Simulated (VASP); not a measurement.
Here is the system:

```
CELL_PARAMETERS angstrom
      0.00000     2.92585     2.92585
      2.92585     0.00000     2.92585
      2.92585     2.92585     0.00000
ATOMIC_POSITIONS crystal
  Eu 0.00000 0.00000 0.00000
  S  0.50000 0.50000 0.50000
```

Computed with r2SCAN meta-GGA with spin-orbit coupling, VASP's PBE PAW potentials (set 64) (plane waves; VASP). Run with 400 eV cut-off, 7×7×7 Γ-centred mesh, Gaussian smearing of 0.050 eV, potentials Eu_2 S.

The 4f electrons are frozen in the core of the lanthanide potential, so 4f levels, which can set the real gap, and their magnetism are missing.

### Question
Give the energies of bands 9 to 21 at the high-symmetry points, in eV from the valence-band maximum.

### Answer

| band | Γ | X | U | L | W |
|---|---|---|---|---|---|
| 9 | -0.16 | -1.45 | -1.64 | -2.93 | -1.63 |
| 10 | -0.16 | -1.45 | -1.64 | -2.93 | -1.63 |
| 11 | 0.00 | -0.58 | -1.34 | -1.47 | -1.29 |
| 12 | 0.00 | -0.58 | -1.34 | -1.47 | -1.29 |
| 13 | 0.00 | -0.40 | -0.98 | -1.44 | -1.11 |
| 14 | 0.00 | -0.40 | -0.98 | -1.44 | -1.11 |
| 15 | 4.42 | 2.32 | 3.83 | 6.17 | 5.12 |
| 16 | 4.42 | 2.32 | 3.83 | 6.17 | 5.12 |
| 17 | 4.42 | 6.77 | 7.28 | 6.98 | 5.18 |
| 18 | 4.42 | 6.77 | 7.28 | 6.98 | 5.18 |
| 19 | 4.52 | 7.22 | 7.89 | 7.54 | 7.40 |
| 20 | 4.52 | 7.22 | 7.89 | 7.54 | 7.40 |
| 21 | 4.70 | 8.51 | 8.05 | 7.63 | 7.92 |

The gap is indirect, 2.32 eV, from the valence maximum at Γ to the conduction minimum at X.

The compound is EuS in the rock salt structure. It was relaxed first, which changed the volume by -6 %.
